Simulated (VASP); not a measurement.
Write the native input for VASP 6.6.1 that does the following.

| Item | Value |
| --- | --- |
| Task | relaxation of cell and atoms |
| Functional | LDA |
| Potentials or basis | VASP PAW LDA potentials, release 64 (Ti_sv, Se) |
| Cutoff | 600 eV |
| k mesh | 8 × 8 × 8 |
| Occupations | gaussian, width 0.05 eV |
| Spin | no spin polarisation |
| Further INCAR settings | ALGO = Normal; EDIFF = 1e-06; IBRION = 2; EDIFFG = -0.02; NSW = 60; ISIF = 3 |

The structure of TiSe lies in POSCAR:

```
TiSe
1.0
    3.2035900000      0.0000000000      0.0000000000
    0.0000000000      3.2035900000      0.0000000000
    0.0000000000      0.0000000000      3.2035900000
Ti Se
1 1
Direct
    0.0000000000      0.0000000000      0.0000000000
    0.5000000000      0.5000000000      0.5000000000
```

The cell was built by a generator and needn't be a form met in nature.

The input as run:

INCAR

```
SYSTEM = TiSe
PREC     = Accurate       ! precision mode
ENCUT    = 600            ! plane-wave cutoff, eV
EDIFF    = 1E-6           ! SCF threshold, eV
ISMEAR   = 0              ! smearing method
SIGMA    = 0.05           ! smearing width, eV
LREAL    = .FALSE.        ! projectors in reciprocal space
LASPH    = .TRUE.         ! aspherical terms in the spheres
NELM     = 60             ! most SCF steps
ALGO     = Normal         ! electronic algorithm
ISIF     = 3              ! what is computed and relaxed
LWAVE    = .FALSE.        ! write WAVECAR
LCHARG   = .FALSE.        ! write CHGCAR
GGA      = CA             ! functional
IBRION   = 2              ! ionic algorithm
NSW      = 60             ! ionic steps
EDIFFG   = -0.02          ! ionic threshold
```

KPOINTS

```
Automatic mesh
0
G
  8 8 8
  0 0 0
```

Potentials or basis: VASP PAW LDA potentials, release 64 (Ti_sv, Se).

Command:

```console
$ cat potpaw_LDA.64/Ti_sv/POTCAR potpaw_LDA.64/Se/POTCAR > POTCAR
$ mpirun -np 1 vasp_std > vasp.out
```

It gave:

```yaml
Relaxed_volume: 15.33 Å³/atom
Relaxed_cell: a = 3.130 Å, b = 3.130 Å, c = 3.130 Å, α = 90.00°, β = 90.00°, γ = 90.00°
Space_group_after_relaxing_to_0.05_Å: Pm-3m (No. 221)
Energy_gained_by_relaxing: 31.8 meV/atom
Ionic_steps: 3
Pressure_after_relaxing: -0.1 GPa
Band_gap_on_the_k_mesh: none (metal or under the smearing width)
```

Wall time 27 s on 1 thread of AMD EPYC 9R45 96-Core Processor (Zen 5), with other jobs on the host, peak memory 0.13 GiB.
